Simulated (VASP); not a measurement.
Given:

```yaml
crystal:
  lattice:
    - [3.99371, 0.00000, 0.00000]
    - [0.00000, 3.99371, 0.00000]
    - [0.00000, 0.00000, 3.99371]
  atoms:
    - { symbol: Ba, position: [0.00000, 0.00000, 0.00000] }
    - { symbol: Ti, position: [0.50000, 0.50000, 0.50000] }
    - { symbol: O, position: [0.50000, 0.00000, 0.50000] }
    - { symbol: O, position: [0.00000, 0.50000, 0.50000] }
    - { symbol: O, position: [0.50000, 0.50000, 0.00000] }
```

Computed with vdW-DF-cx, VASP's PBE PAW potentials (set 64) (plane waves; VASP 6.6.1). Run with 520 eV cut-off, 6×6×6 Γ-centred mesh, tetrahedra with Blöchl corrections, potentials Ba_sv Ti_sv O.

Unless said otherwise, spin-orbit coupling is left out, though it shifts the bands of the heavy elements here.

Tabulate the total density of states (states/eV per cell) against energy (eV; zero at the valence-band maximum or, without a gap, the Fermi level).

```
E (eV) | DOS (states/eV)
    -9.98 | ############################## 9.44
    -9.63 | ######################### 7.72
    -9.15 |  0.00
    -8.79 |  0.00
    -8.43 |  0.00
    -8.07 |  0.00
    -7.59 |  0.00
    -7.23 |  0.00
    -6.87 |  0.00
    -6.51 |  0.00
    -6.04 |  0.00
    -5.68 |  0.00
    -5.32 |  0.00
    -4.96 |  0.00
    -4.48 |  0.00
    -4.12 | ########## 3.14
    -3.76 | ########## 3.06
    -3.40 | ############### 4.70
    -2.93 | ############## 4.38
    -2.57 | ##################### 6.56
    -2.21 | ############ 3.64
    -1.85 | ######### 2.86
    -1.37 | #### 1.29
    -1.01 | ####################### 7.16
    -0.65 | ##################### 6.49
    -0.29 | ########### 3.59
     0.19 |  0.00
     0.54 |  0.00
     0.90 |  0.00
     1.26 |  0.00
     1.74 |  0.05
     2.10 | ### 0.81
     2.46 | ###### 1.90
     2.82 | ####### 2.06
     3.30 | ################# 5.33
     3.66 | ############## 4.44
     4.01 | ##### 1.47
     4.37 | ### 0.94
     4.85 | #### 1.41
     5.21 | ### 1.00
```
Within 2 eV below the valence-band maximum the largest weight inside VASP's projection spheres is O p.

The compound is BaTiO3 in the cubic perovskite structure, the ideal cubic form; the compound distorts at low or room temperature. It was relaxed first.
